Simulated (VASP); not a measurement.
Given:

```
CELL_PARAMETERS angstrom
      4.07123     0.00000     0.00000
      0.00000     4.07123     0.00000
      0.00000     0.00000     5.81669
ATOMIC_POSITIONS crystal
  La 0.50000 0.00000 0.71566
  La 0.00000 0.50000 0.28434
  O  0.00000 0.00000 0.50000
  O  0.50000 0.50000 0.50000
  F  0.50000 0.50000 0.00000
  F  0.00000 0.00000 0.00000
```

The numbers are results of r2SCAN meta-GGA, VASP's PBE PAW potentials (set 64) (plane waves; VASP 6.6.1), not measurements. Settings: 520 eV cut-off, 6×6×5 Γ-centred mesh, tetrahedra with Blöchl corrections, potentials La O F.

The path is coarsely sampled, so an indirect gap can come out somewhat too large.

Q: Tabulate the total density of states (states/eV per cell) against energy (eV; zero at the valence-band maximum or, without a gap, the Fermi level).

A: 
(E (eV), DOS (states/eV)): (-9.98, 0.00); (-9.76, 0.00); (-9.54, 0.00); (-9.32, 0.00); (-9.10, 0.00); (-8.87, 0.00); (-8.65, 0.00); (-8.43, 0.00); (-8.10, 0.00); (-7.88, 0.00); (-7.66, 0.00); (-7.44, 0.00); (-7.21, 0.00); (-6.99, 0.00); (-6.77, 0.00); (-6.55, 0.00); (-6.33, 0.00); (-6.11, 0.00); (-5.89, 0.00); (-5.67, 0.00); (-5.44, 0.00); (-5.22, 0.00); (-5.00, 0.00); (-4.78, 0.00); (-4.45, 0.56); (-4.23, 10.5); (-4.01, 10.7); (-3.78, 10.2); (-3.56, 7.75); (-3.34, 5.64); (-3.12, 8.36); (-2.90, 0.12); (-2.68, 0.00); (-2.46, 0.00); (-2.23, 0.00); (-2.01, 0.02); (-1.79, 0.61); (-1.57, 10.9); (-1.35, 13.6); (-1.13, 10.2); (-0.80, 6.64); (-0.57, 3.65); (-0.35, 5.11); (-0.13, 5.71); (0.09, 0.00); (0.31, 0.00); (0.53, 0.00); (0.75, 0.00); (0.97, 0.00); (1.20, 0.00); (1.42, 0.00); (1.64, 0.00); (1.86, 0.00); (2.08, 0.00); (2.30, 0.00); (2.52, 0.00); (2.86, 0.00); (3.08, 0.00); (3.30, 0.00); (3.52, 0.00); (3.74, 0.00); (3.96, 0.00); (4.18, 0.00); (4.41, 0.00); (4.63, 0.00); (4.85, 0.00); (5.07, 0.09); (5.29, 7.01); (5.51, 5.76); (5.73, 3.45); (5.95, 17.5)The table stops at 5.95 eV because the run held only 28 bands for 48 electrons. With so few empty bands, the conduction-band density is incomplete, above all towards the table's upper end.
Within 2 eV below the valence-band maximum the largest weight inside VASP's projection spheres is O p.

The structure comes from a computed database's LaOF entry (P4/nmm); how it stands against other phases isn't given here. It was relaxed first.
